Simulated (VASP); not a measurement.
# DyAu (P1) in VASP: further runs

DyAu is run at these levels: r2SCAN; tasks: single point.

Everything below comes from runs of VASP 6.6.1. Logs are shortened: lines on timing, memory, paths and dates and some standing lists are left out, and cuts for length are marked.

## Step 1: The cell of the first run

The typed cell holds 2 atoms: a = 3.616 Å, b = 3.727 Å, c = 3.548 Å, α = 87.91°, β = 89.69°, γ = 88.78°.

## Step 2: Single point, r2SCAN, collinear spin, ferromagnetic start

The input, POSCAR:

```
DyAu
1.0
    3.6155570000      0.0389280000      0.0091940000
    0.0389280000      3.7259660000      0.0663060000
    0.0091940000      0.0663060000      3.5475220000
Dy Au
1 1
Direct
    0.9937570000      0.9903550000      0.0200100000
    0.5070250000      0.4927340000      0.4876140000
```

The input, INCAR.step1:

```
SYSTEM = DyAu
  PREC = Accurate
  ENCUT = 520
  ISMEAR = -1
  SIGMA = 0.022
  LREAL = .FALSE.
  LASPH = .TRUE.
  NELM = 150
  ISPIN = 2
  MAGMOM = 5.2 0.02
  LMAXMIX = 6
  NBANDS = 26
  GGA = PE
  ALGO = Normal
  EDIFF = 1E-4
  LWAVE = .TRUE.
  LCHARG = .FALSE.
```

The input, INCAR.step2:

```
SYSTEM = DyAu
  PREC = Accurate
  ENCUT = 520
  EDIFF = 1E-6
  ISMEAR = -1
  SIGMA = 0.022
  LREAL = .FALSE.
  LASPH = .TRUE.
  NELM = 150
  ALGO = Normal
  ISIF = 2
  LWAVE = .FALSE.
  LCHARG = .TRUE.
  ISPIN = 2
  MAGMOM = 5.2 0.02
  LORBIT = 11
  LMAXMIX = 6
  METAGGA = R2SCAN
  LMIXTAU = .TRUE.
  LELF = .TRUE.
  LVHAR = .TRUE.
  NBANDS = 26
  ISTART = 1
```

The input, KPOINTS:

```
Automatic mesh
0
Gamma
  5 5 5
  0.5 0 0
```

Potentials or basis: VASP PAW PBE potentials, release 64 (Dy, Au).

Command:

```bash
cat potpaw_PBE.64/Dy/POTCAR potpaw_PBE.64/Au/POTCAR > POTCAR
cp INCAR.step1 INCAR
mpirun -np 1 vasp_std > vasp.out
cp INCAR.step2 INCAR
mpirun -np 1 vasp_std > vasp.out
```

OUTCAR:

```text
SYSTEM = DyAu
   PREC = Accurate
   ENCUT = 520
   EDIFF = 1E-6
   ISMEAR = -1
   LREAL = .FALSE.
   LASPH = .TRUE.
   NELM = 150
   ISIF = 2
   ISPIN = 2
   LORBIT = 11
   METAGGA = R2SCAN
   ISTART = 1

 ion  position               nearest neighbor table
   1  0.994  0.990  0.020-   2 3.03   2 3.05   2 3.07   2 3.13   2 3.18   2 3.22   2 3.24   2 3.25

   2  0.507  0.493  0.488-   1 3.03   1 3.05   1 3.07   1 3.13   1 3.18   1 3.22   1 3.24   1 3.25

  LATTYP: Found a triclinic cell.
 ALAT       =     3.7267592501
 B/A-ratio  =     0.9520747855
 C/A-ratio  =     0.9702205067
 COS(alpha) =     0.0053345323
 COS(beta)  =     0.0212539929
 COS(gamma) =     0.0364992544

  Lattice vectors:

 A1 = (   0.0389280000,   3.7259660000,   0.0663060000)
 A2 = (   0.0091940000,   0.0663060000,   3.5475220000)
 A3 = (   3.6155570000,   0.0389280000,   0.0091940000)

Analysis of symmetry for initial positions (statically):
=====================================================================
 Subroutine PRICEL returns:
 Original cell was already a primitive cell.

 Routine SETGRP: Setting up the symmetry group for a
 triclinic supercell.

 Subroutine GETGRP returns: Found  1 space group operations
 (whereof  1 operations were pure point group operations)
 out of a pool of  2 trial point group operations.

The static configuration has the point symmetry C_1 .

Analysis of symmetry for dynamics (positions and initial velocities):
=====================================================================
 Subroutine PRICEL returns:
 Original cell was already a primitive cell.

 Routine SETGRP: Setting up the symmetry group for a
 triclinic supercell.

 Subroutine GETGRP returns: Found  1 space group operations
 (whereof  1 operations were pure point group operations)
 out of a pool of  2 trial point group operations.

The dynamic configuration has the point symmetry C_1 .

Analysis of structural, dynamic, and magnetic symmetry:
=====================================================================
 Subroutine PRICEL returns:
 Original cell was already a primitive cell.

 Routine SETGRP: Setting up the symmetry group for a
 triclinic supercell.

 Subroutine GETGRP returns: Found  1 space group operations
 (whereof  1 operations were pure point group operations)
 out of a pool of  2 trial point group operations.

The overall configuration has the point symmetry C_1 .

 Subroutine INISYM returns: Found  1 space group operations
 (whereof  1 operations are pure point group operations),
 and found     1 'primitive' translations

----------------------------------------------------------------------------------------

                                     Primitive cell

  volume of cell :      47.7687

  direct lattice vectors                    reciprocal lattice vectors
     3.615557000  0.038928000  0.009194000     0.276615232 -0.002878209 -0.000663099
     0.038928000  3.725966000  0.066306000    -0.002878209  0.268506023 -0.005011131
     0.009194000  0.066306000  3.547522000    -0.000663099 -0.005011131  0.281982286

  length of vectors
     3.615778248  3.726759250  3.548153514     0.276631001  0.268568203  0.282027589

  position of ions in fractional coordinates (direct lattice)
     0.993757000  0.990355000  0.020010000
     0.507025000  0.492734000  0.487614000

  ion indices of the primitive-cell ions
   primitive index   ion index
                 1           1
                 2           2

----------------------------------------------------------------------------------------

 KPOINTS: Automatic mesh

Automatic generation of k-mesh.
 Grid dimensions read from file:
 generate k-points for:    5    5    5

 Generating k-lattice:

  Cartesian coordinates                     Fractional coordinates (reciprocal lattice)
     0.055323046 -0.000575642 -0.000132620     0.200000000 -0.000000000 -0.000000000
    -0.000575642  0.053701205 -0.001002226    -0.000000000  0.200000000  0.000000000
    -0.000132620 -0.001002226  0.056396457    -0.000000000 -0.000000000  0.200000000

  Length of vectors
     0.055326200  0.053713641  0.056405518

  Shift w.r.t. Gamma in fractional coordinates (k-lattice)
     0.500000000  0.000000000  0.000000000

 Subroutine IBZKPT returns following result:
 ===========================================

 Found     63 irreducible k-points:

 Following reciprocal coordinates:
            Coordinates               Weight
  0.100000  0.000000  0.000000      2.000000
  0.300000  0.000000  0.000000      2.000000
  0.500000  0.000000  0.000000      1.000000
  0.100000  0.200000  0.000000      2.000000
  0.300000  0.200000  0.000000      2.000000
  0.500000  0.200000  0.000000      2.000000
[... 16 lines left out ...]
 -0.100000  0.200000  0.200000      2.000000
  0.100000  0.400000  0.200000      2.000000
 [... further k-points ...]
   k-points           NKPTS =     63   k-points in BZ     NKDIM =     63   number of bands    NBANDS=     26
   number of dos      NEDOS =    301   number of ions     NIONS =      2
   total plane-waves  NPLWV =  21952
   dimension x,y,z NGX =    28 NGY =   28 NGZ =   28
   dimension x,y,z NGXF=    56 NGYF=   56 NGZF=   56
   ions per type =               1   1
   NGX,Y,Z   is equivalent  to a cutoff of  12.87, 12.49, 13.12 a.u.
   NGXF,Y,Z  is equivalent  to a cutoff of  25.75, 24.98, 26.24 a.u.
 SYSTEM =  DyAu
   PREC   = accura    normal or accurate (medium, high low for compatibility)
   ISTART =      1    job   : 0-new  1-cont  2-samecut
   ICHARG =      0    charge: 1-file 2-atom 10-const
   ISPIN  =      2    spin polarized calculation?
   LNONCOLLINEAR =      F non collinear calculations
   LSORBIT =      F    spin-orbit coupling
   LASPH  =      T    aspherical Exc in radial PAW
   ENCUT  =  520.0 eV  38.22 Ry    6.18 a.u.   6.72  6.93  6.60*2*pi/ulx,y,z
   NELM   =    150;   NELMIN=  2; NELMDL=  0     # of ELM steps
   EDIFF  = 0.1E-05   stopping-criterion for ELM
   LREAL  =      F    real-space projection
   EDIFFG = 0.1E-04   stopping-criterion for IOM
   NSW    =      0    number of steps for IOM
   IBRION =     -1    ionic relax: 0-MD 1-quasi-New 2-CG
   NFREE  =      0    steps in history (QN), initial steepest desc. (CG)
   ISIF   =      2    stress and relaxation
   ISYM   =      2    0-nonsym 1-usesym 2-fastsym
   POTIM  = 0.5000    time-step for ionic-motion
   TEBEG  =    0.0;   TEEND  =   0.0 temperature during run
   PSTRESS=    0.0 pullay stress
   NELECT =      31.0000    total number of electrons
   NUPDOWN=      -1.0000    fix difference up-down
   EMIN   =  10.00;   EMAX   =-10.00  energy-range for DOS
   EFERMI =   0.00;   METHOD = LEGACY
   ISMEAR =    -1;   SIGMA  =   0.02  broadening in eV -4-tet -1-fermi 0-gaus
   EFERMI_NEDOS =   21; number of points for ismear=-14 and -15
   IALGO  =     38    algorithm
   IMIX   =      4    mixing-type and parameters
     AMIX     =   0.40;   BMIX     =  1.00
     AMIX_MAG =   1.60;   BMIX_MAG =  1.00
  volume/ion in A,a.u.               =      23.88       161.18
  Fermi-wavevector in a.u.,A,eV,Ry     =   1.417362  2.678427 27.332966  2.008916
  Thomas-Fermi vector in A             =   2.538600
   LORBIT       =     11    0 simple, 1 ext, 2 COOP (PROOUT), +10 PAW based schemes
   METAGGA = R2SCAN    functional components
   LHFCALC =     F    Hartree Fock is set to
   AEXX    =    0.0000 exact exchange contribution
   IVDW    =     0    specifies the selected vdW correction
   LEPSILON=     F    determine dielectric tensor
   LRPA    =     F    only Hartree local field effects (RPA)
 spin polarized calculation
  energy-cutoff  :      520.00
  volume of cell :       47.77
 maximum number of plane-waves:      1300
   NGX = 13   NGY = 13   NGZ = 13

 number of electron      30.9999997 magnetization       4.7994456

 Free energy of the ion-electron system (eV)
  ---------------------------------------------------
  ext. energy  EPLUGINS =         0.00000000
  ---------------------------------------------------
  free energy    TOTEN  =       -90.33610570 eV

  energy without entropy =      -90.32547790  energy(sigma->0) =      -90.33079180

 E-fermi :   5.3334     XC(G=0): -11.9330

 val. band max:        5.3321560723   @ k =  -0.3000  -0.2000   0.4000
 cond. band min:       5.3335296340   @ k =  -0.3000   0.0000   0.4000
 fundamental gap:      0.0013735617
 Fermi energy:         5.3333834051

 spin component 1

 k-point     1 :       0.1000    0.0000    0.0000
  band No.  band energies     occupation
      1     -43.7491      1.00000
      2     -18.9436      1.00000
      3     -18.7487      1.00000
      4     -18.6580      1.00000
      5      -2.2001      1.00000
      6      -0.3124      1.00000
[... 18 lines left out ...]
     25      12.9687      0.00000
     26      16.2457      0.00000

 k-point     2 :       0.3000    0.0000    0.0000
  band No.  band energies     occupation
      1     -43.7406      1.00000
      2     -18.9380      1.00000
      3     -18.9189      1.00000
      4     -18.6547      1.00000
      5      -1.0233      1.00000
      6      -0.1670      1.00000
[... 18 lines left out ...]
     25      15.9266      0.00000
     26      17.0976      0.00000

 k-point     3 :       0.5000    0.0000    0.0000
  band No.  band energies     occupation
      1     -43.7354      1.00000
      2     -19.0367      1.00000
      3     -18.9229      1.00000
      4     -18.6478      1.00000
      5      -0.2070      1.00000
      6      -0.0702      1.00000
[... 572 lines left out ...]
 k-point    23 :      -0.1000    0.2000    0.2000
  band No.  band energies     occupation
      1     -43.7391      1.00000
      2     -19.0143      1.00000
      3     -18.8070      1.00000
      4     -18.7074      1.00000
      5      -1.1064      1.00000
      6      -0.0553      1.00000
[... 18 lines left out ...]
     25      14.3265      0.00000
     26      17.7975      0.00000

 k-point    24 :       0.1000    0.4000    0.2000
  band No.  band energies     occupation
      1     -43.7335      1.00000
      2     -19.1452      1.00000
      3     -18.7956      1.00000
      4     -18.6926      1.00000
      5      -0.3448      1.00000
      6       0.0752      1.00000
[... 18 lines left out ...]
     25      15.7409      0.00000
     26      16.3354      0.00000

 [... further k-points ...]

 spin component 2

 k-point     1 :       0.1000    0.0000    0.0000
  band No.  band energies     occupation
      1     -41.1441      1.00000
      2     -17.1016      1.00000
      3     -16.9702      1.00000
      4     -16.9013      1.00000
      5      -1.9574      1.00000
      6      -0.2465      1.00000
[... 18 lines left out ...]
     25      13.4619      0.00000
     26      16.8680      0.00000

 k-point     2 :       0.3000    0.0000    0.0000
  band No.  band energies     occupation
      1     -41.1334      1.00000
      2     -17.1976      1.00000
      3     -17.0868      1.00000
      4     -16.8860      1.00000
      5      -0.7700      1.00000
      6      -0.0619      1.00000
[... 18 lines left out ...]
     25      16.4345      0.00000
     26      17.5580      0.00000

 k-point     3 :       0.5000    0.0000    0.0000
  band No.  band energies     occupation
      1     -41.1268      1.00000
      2     -17.3319      1.00000
      3     -17.0781      1.00000
      4     -16.8765      1.00000
      5      -0.0549      1.00000
      6       0.0880      1.00000
[... 572 lines left out ...]
 k-point    23 :      -0.1000    0.2000    0.2000
  band No.  band energies     occupation
      1     -41.1315      1.00000
      2     -17.1900      1.00000
      3     -17.0525      1.00000
      4     -16.9473      1.00000
      5      -0.8648      1.00000
      6       0.0334      1.00000
[... 18 lines left out ...]
     25      14.8910      0.00000
     26      18.2454      0.00000

 k-point    24 :       0.1000    0.4000    0.2000
  band No.  band energies     occupation
      1     -41.1244      1.00000
      2     -17.3510      1.00000
      3     -17.0333      1.00000
      4     -16.9328      1.00000
      5      -0.2020      1.00000
      6       0.1822      1.00000
[... 18 lines left out ...]
     25      16.3181      0.00000
     26      16.9036      0.00000

 [... further k-points ...]

------------------------ aborting loop because EDIFF is reached ----------------------------------------

  FORCE on cell =-STRESS in cart. coord.  units (eV):
  Direction    XX          YY          ZZ          XY          YZ          ZX
  --------------------------------------------------------------------------------------
  -------------------------------------------------------------------------------------
  Total       -0.8079275     -0.6980192      0.3632620     -0.1950943     -0.4223752     -0.0005577
  in kB      -27.0981446    -23.4117870     12.1839225     -6.5435237    -14.1665974     -0.0187042
  external PRESSURE =     -12.7753364 kB  Pullay stress =       0.0000000 kB

 VOLUME and BASIS-vectors are now :
 -----------------------------------------------------------------------------
  energy-cutoff  :      520.00
  volume of cell :       47.77
      direct lattice vectors                 reciprocal lattice vectors
     3.615557000  0.038928000  0.009194000     0.276615232 -0.002878209 -0.000663099
     0.038928000  3.725966000  0.066306000    -0.002878209  0.268506023 -0.005011131
     0.009194000  0.066306000  3.547522000    -0.000663099 -0.005011131  0.281982286

 POSITION                                       TOTAL-FORCE (eV/Angst)
 -----------------------------------------------------------------------------------
      3.63172      3.73004      0.14579         0.104998      0.066803     -0.272389
      1.85684      1.88798      1.76715        -0.104998     -0.066803      0.272389
 -----------------------------------------------------------------------------------
    total drift:                               -0.000586      0.000555     -0.000804

  FREE ENERGIE OF THE ION-ELECTRON SYSTEM (eV)
  ---------------------------------------------------
  free  energy   TOTEN  =       -90.3361056952 eV

  energy  without entropy=      -90.3254779034  energy(sigma->0) =      -90.33079180

 total charge

# of ion       s       p       d       f       tot
--------------------------------------------------
    1        2.118   5.842   0.427   9.272  17.659
    2        0.770   0.330   8.642   0.000   9.741
--------------------------------------------------
tot          2.888   6.172   9.068   9.272  27.400

 magnetization (x)

# of ion       s       p       d       f       tot
--------------------------------------------------
    1        0.012  -0.087   0.042   4.617   4.584
    2       -0.010   0.014  -0.006   0.000  -0.001
--------------------------------------------------
tot          0.002  -0.072   0.036   4.617   4.583
```

Wall time 10 min (1 thread of Intel Xeon 6975P-C (Granite Rapids), shared host); peak memory 0.28 GiB.

Results:

- Free energy: -90.3361 eV
- Pressure: -1.3 GPa
- Largest force: 0.299 eV/Å
- Net moment: 4.80 μB per cell
- Site moments: Dy +4.58; Au -0.00 μB
- Valence electrons inside the program's atomic spheres: Dy 17.66; Au 9.74

Forces on the atoms (eV/Å):
```
Dy   0.105  0.067 -0.272
Au  -0.105 -0.067  0.272
```

Caveat: the magnetic or orbital state may not be the lowest; the PAW data sets were made with another functional, which shifts forces and pressure a little; spin-orbit coupling is left out, which moves the levels of the heavy elements; semilocal functionals describe open f shells poorly, which spoils levels, moments and volumes.

(Continued in part 2 of 2.)
